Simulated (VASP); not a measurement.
Method: revTPSS meta-GGA, VASP's PBE PAW potentials (set 64) (plane waves; VASP).

Input for VASP

File POSCAR:
```
Sr
1
    0.0000000000     3.0400000000     3.0400000000
    3.0400000000     0.0000000000     3.0400000000
    3.0400000000     3.0400000000     0.0000000000
Sr
1
Direct
  0.0000000000   0.0000000000   0.0000000000
```

File KPOINTS:
```
Regular mesh
0
G
 9 9 9
```

**INCAR**
```
ALGO = Normal
EDIFF = 1E-6
EDIFFG = -0.01
ENCUT = 520
IBRION = 2
ISIF = 3
ISMEAR = 1
LASPH = .True.
LCHARG = .False.
LMAXMIX = 4
LMIXTAU = .True.
LREAL = .False.
LWAVE = .False.
METAGGA = RTPSS
NELM = 100
NSW = 60
PREC = Accurate
SIGMA = 0.1
SYSTEM = Sr
```

POTCAR, in this order: Sr_sv (PBE.64 set). Program: vasp_std.

The resulting files:

### OSZICAR
```
       N       E                     dE             d eps       ncg     rms          rms(c)
DAV:   1     0.864532354593E+02    0.86453E+02   -0.65473E+03   966   0.699E+03
DAV:   2     0.274244615571E+02   -0.59029E+02   -0.57712E+02   800   0.338E+02
DAV:   3     0.232604175042E+02   -0.41640E+01   -0.41454E+01  1187   0.938E+01
DAV:   4     0.232008354286E+02   -0.59582E-01   -0.59459E-01  1044   0.991E+00
DAV:   5     0.231990100191E+02   -0.18254E-02   -0.18230E-02  1154   0.228E+00    0.948E+01
DAV:   6     0.805933785657E+01   -0.15140E+02   -0.42434E+01   748   0.799E+01    0.239E+01
DAV:   7     0.796330166456E+01   -0.96036E-01   -0.14517E+00  1005   0.116E+01    0.201E+01
DAV:   8     0.797538853296E+01    0.12087E-01   -0.36469E-02   806   0.193E+00    0.142E+01
DAV:   9     0.808638437573E+01    0.11100E+00   -0.72928E-01   630   0.136E+01    0.216E+00
DAV:  10     0.807788989700E+01   -0.84945E-02   -0.94223E-01   630   0.163E+01    0.170E+00
DAV:  11     0.812471356666E+01    0.46824E-01   -0.77577E+02   630   0.150E+04    0.261E+00
DAV:  12     0.814522074318E+01    0.20507E-01   -0.13876E+00   630   0.193E+01    0.996E-01
DAV:  13     0.819108022589E+01    0.45859E-01   -0.50463E+00   632   0.692E+01    0.109E+00
DAV:  14     0.806352927083E+01   -0.12755E+00   -0.15288E+00   630   0.201E+01    0.752E-01
DAV:  15     0.797722124862E+01   -0.86308E-01   -0.41676E-01   630   0.825E+00    0.314E-01
DAV:  16     0.797764648005E+01    0.42523E-03   -0.15305E-02   701   0.152E+00    0.501E-01
DAV:  17     0.797434449819E+01   -0.33020E-02   -0.13695E-02   646   0.120E+00    0.248E-01
DAV:  18     0.797343147640E+01   -0.91302E-03   -0.87021E-04   978   0.321E-01    0.282E-01
DAV:  19     0.797482943101E+01    0.13980E-02   -0.46713E-04   653   0.250E-01    0.107E-01
DAV:  20     0.797387984364E+01   -0.94959E-03   -0.45199E-04   646   0.275E-01    0.175E-01
DAV:  21     0.797452351655E+01    0.64367E-03   -0.21363E-04   645   0.187E-01    0.228E-01
DAV:  22     0.797395033699E+01   -0.57318E-03   -0.68977E-05   649   0.115E-01    0.153E-01
DAV:  23     0.797423646906E+01    0.28613E-03   -0.35848E-05   644   0.780E-02    0.985E-02
DAV:  24     0.797365242213E+01   -0.58405E-03   -0.10953E-04   642   0.134E-01    0.671E-02
DAV:  25     0.797364811430E+01   -0.43078E-05   -0.11755E-05   714   0.352E-02    0.576E-02
DAV:  26     0.797358774650E+01   -0.60368E-04   -0.10756E-05   642   0.365E-02    0.436E-02
DAV:  27     0.797358319217E+01   -0.45543E-05   -0.43909E-05   638   0.704E-02    0.184E-02
DAV:  28     0.797352912095E+01   -0.54071E-04   -0.15912E-05   658   0.471E-02    0.132E-02
DAV:  29     0.797355267619E+01    0.23555E-04   -0.91365E-06   657   0.393E-02    0.143E-02
DAV:  30     0.797351197142E+01   -0.40705E-04   -0.85949E-06   638   0.390E-02    0.127E-02
DAV:  31     0.797351564673E+01    0.36753E-05   -0.51867E-06   638   0.294E-02    0.495E-03
DAV:  32     0.797350704115E+01   -0.86056E-05   -0.19368E-06   638   0.178E-02    0.246E-03
DAV:  33     0.797350679608E+01   -0.24507E-06   -0.29406E-07   394   0.733E-03
   1 F= 0.79735068E+01 E0= 0.79739464E+01  d E =0.797351E+01
       N       E                     dE             d eps       ncg     rms          rms(c)
DAV:   1     0.793695976029E+01   -0.36547E-01   -0.91718E-01   886   0.755E+00    0.126E+00
DAV:   2     0.797357220357E+01    0.36612E-01   -0.63004E-02   737   0.234E+00    0.584E-01
DAV:   3     0.797652153993E+01    0.29493E-02   -0.11229E-01   867   0.149E+00    0.360E-01
DAV:   4     0.797229493769E+01   -0.42266E-02   -0.33154E-03   765   0.513E-01    0.239E-01
DAV:   5     0.797200937239E+01   -0.28557E-03   -0.46335E-04   768   0.252E-01    0.142E-01
DAV:   6     0.797128814510E+01   -0.72123E-03   -0.11278E-03   717   0.398E-01    0.103E-01
DAV:   7     0.797108224807E+01   -0.20590E-03   -0.21750E-04   676   0.186E-01    0.673E-02
DAV:   8     0.797103962342E+01   -0.42625E-04   -0.19029E-04   964   0.126E-01    0.262E-02
DAV:   9     0.797102483527E+01   -0.14788E-04   -0.34075E-05   640   0.388E-02    0.273E-02
DAV:  10     0.797102072886E+01   -0.41064E-05   -0.24698E-06   712   0.157E-02    0.216E-02
DAV:  11     0.797101981126E+01   -0.91760E-06   -0.11782E-05  1146   0.271E-02    0.115E-03
DAV:  12     0.797101936915E+01   -0.44211E-06   -0.27543E-07   335   0.542E-03
   2 F= 0.79710194E+01 E0= 0.79712179E+01  d E =-.248743E-02
       N       E                     dE             d eps       ncg     rms          rms(c)
DAV:   1     0.795036078667E+01   -0.20659E-01   -0.53841E-01   886   0.578E+00    0.968E-01
DAV:   2     0.797194591659E+01    0.21585E-01   -0.37453E-02   737   0.180E+00    0.450E-01
DAV:   3     0.797375896612E+01    0.18130E-02   -0.66955E-02   859   0.115E+00    0.284E-01
DAV:   4     0.797116220297E+01   -0.25968E-02   -0.19736E-03   748   0.392E-01    0.185E-01
DAV:   5     0.797100559698E+01   -0.15661E-03   -0.30231E-04   746   0.207E-01    0.108E-01
DAV:   6     0.797057070213E+01   -0.43489E-03   -0.71095E-04   716   0.312E-01    0.795E-02
DAV:   7     0.797043129355E+01   -0.13941E-03   -0.14593E-04   652   0.154E-01    0.491E-02
DAV:   8     0.797040233471E+01   -0.28959E-04   -0.11001E-04   975   0.965E-02    0.197E-02
DAV:   9     0.797039339722E+01   -0.89375E-05   -0.21433E-05   631   0.320E-02    0.201E-02
DAV:  10     0.797039122884E+01   -0.21684E-05   -0.15668E-06   601   0.114E-02    0.172E-02
DAV:  11     0.797039045738E+01   -0.77147E-06   -0.73775E-06  1102   0.232E-02
   3 F= 0.79703905E+01 E0= 0.79704048E+01  d E =-.311634E-02
```

File OUTCAR:
```
------------------------ aborting loop because EDIFF is reached ----------------------------------------
  FORCE on cell =-STRESS in cart. coord.  units (eV):
  Direction    XX          YY          ZZ          XY          YZ          ZX
  --------------------------------------------------------------------------------------
  Total       -0.0020993     -0.0020993     -0.0020993      0.0000000     -0.0000000      0.0000000
  in kB       -0.0622554     -0.0622554     -0.0622554      0.0000000     -0.0000000      0.0000000
  external PRESSURE =      -0.0622554 kB  Pullay stress =       0.0000000 kB
  volume of cell :       54.03
      direct lattice vectors                 reciprocal lattice vectors
    -0.000000000  3.000490549  3.000490549    -0.166639418  0.166639418  0.166639418
     3.000490549 -0.000000000  3.000490549     0.166639418 -0.166639418  0.166639418
     3.000490549  3.000490549  0.000000000     0.166639418  0.166639418 -0.166639418
 POSITION                                       TOTAL-FORCE (eV/Angst)
 -----------------------------------------------------------------------------------
      0.00000     -0.00000      0.00000         0.000000      0.000000      0.000000
 -----------------------------------------------------------------------------------
    total drift:                                0.000000      0.000000      0.000000
  FREE ENERGIE OF THE ION-ELECTRON SYSTEM (eV)
  ---------------------------------------------------
  free  energy   TOTEN  =         7.9703904574 eV

  energy  without entropy=        7.9704333679  energy(sigma->0) =        7.97040476

 reached required accuracy - stopping structural energy minimisation
```
(Selected blocks of OUTCAR.)

CONTCAR:
```
Sr
   1.00000000000000
    -0.0000000000000000    3.0004905488922189    3.0004905488922189
     3.0004905488922189   -0.0000000000000000    3.0004905488922189
     3.0004905488922189    3.0004905488922189    0.0000000000000000
  Sr
     1
Direct
     0.0000000000000000    0.0000000000000000    0.0000000000000000
```

### OUTCAR
```
 val. band max:        1.5770771703   @ k =  -0.3333   0.4444   0.2222

 cond. band min:       1.6558821798   @ k =  -0.4444   0.2222   0.0000


 Fermi energy:         1.6192721789

 k-point     1 :       0.0000    0.0000    0.0000
  band No.  band energies     occupation
      1     -35.5151      2.00000
      2     -17.1466      2.00000
      3     -17.1466      2.00000
      4     -17.1466      2.00000
      5      -1.9926      2.00000
      6       4.0985      0.00000
      7       4.0985      0.00000
      8       4.0985      0.00000
      9       5.6492      0.00000

 k-point     2 :       0.1111    0.0000    0.0000
  band No.  band energies     occupation
      1     -35.5134      2.00000
      2     -17.1707      2.00000
      3     -17.1498      2.00000
      4     -17.1498      2.00000
      5      -1.7937      2.00000
      6       3.7786      0.00000
      7       4.1892      0.00000
      8       4.1892      0.00000
      9       5.5253      0.00000

 k-point     3 :       0.2222    0.0000    0.0000
  band No.  band energies     occupation
      1     -35.5091      2.00000
      2     -17.2310      2.00000
      3     -17.1580      2.00000
      4     -17.1580      2.00000
      5      -1.2317      2.00000
      6       3.1192     -0.00000
      7       4.2753      0.00000
      8       4.2753      0.00000
      9       5.5011      0.00000

 k-point     4 :       0.3333    0.0000    0.0000
  band No.  band energies     occupation
      1     -35.5042      2.00000
      2     -17.2984      2.00000
      3     -17.1673      2.00000
      4     -17.1673      2.00000
      5      -0.4191      2.00000
      6       2.4313     -0.00000
      7       4.1142      0.00000
      8       4.1142      0.00000
      9       5.9967      0.00000

 k-point     5 :       0.4444    0.0000    0.0000
  band No.  band energies     occupation
      1     -35.5010      2.00000
      2     -17.3416      2.00000
      3     -17.1733      2.00000
...
```

Energy and stress use the plane-wave basis of the starting cell.

The crystal is Sr in the fcc structure, a metal. The small gap between the printed band edges comes from the 9×9×9 k-mesh, which misses the points where the bands overlap. This run relaxes it. Symmetry was kept, so distortions that lower it aren't found.
